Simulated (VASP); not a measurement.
Input:

```xyz
5
Lattice="3.7109 0.0000 0.0000 -1.8555 3.2138 0.0000 0.0000 0.0000 5.8649" Properties=species:S:1:pos:R:3 pbc="T T T"
Gd     1.8555     1.0713     4.4053
Gd     0.0000     2.1425     1.4597
O      0.0000     0.0000     0.0000
O      1.8555     1.0713     2.0767
O      0.0000     2.1425     3.7882
```

The numbers are results of r2SCAN meta-GGA, VASP's PBE PAW potentials (set 64) (plane waves; VASP 6.6.1), not measurements. Run with 520 eV cut-off, 9×9×5 Γ-centred mesh, Gaussian smearing of 0.010 eV, potentials Gd_3 O.

The 4f electrons are frozen in the core of the lanthanide potential, so 4f levels, which can set the real gap, and their magnetism are missing.

Give the direction-averaged independent-particle dielectric function (no local fields, no excitons; a broadening of 0.1 eV leaves a tail below the gap, and fine structure carries the noise of the k-mesh).

```csv
ħω (eV),ε₁,ε₂
0.00,4.30,0.00
0.70,4.32,0.01
1.40,4.38,0.01
2.20,4.51,0.02
2.90,4.69,0.03
3.60,4.98,0.05
4.40,5.53,0.10
5.10,6.63,0.34
5.90,7.09,2.50
6.60,6.32,4.09
7.30,5.79,4.88
8.10,4.41,6.69
8.80,2.00,6.06
9.60,2.46,5.52
10.30,1.58,6.62
11.00,-2.23,5.21
11.80,-1.61,2.59
12.50,-0.75,1.64
13.30,-0.57,1.16
14.00,0.09,0.99
14.70,0.51,0.84
15.50,0.86,0.82
16.20,0.78,1.00
17.00,0.95,0.93
```
ε₂ peaks at 8.2 eV (height 6.8), 10.5 eV (height 6.9); ε₁(0) averages 4.30, so the electronic refractive index below the gap tends to √4.30 = 2.07.

The structure comes from a computed database's Gd2O3 entry (P-3m1); how it stands against other phases isn't given here. It was relaxed first.
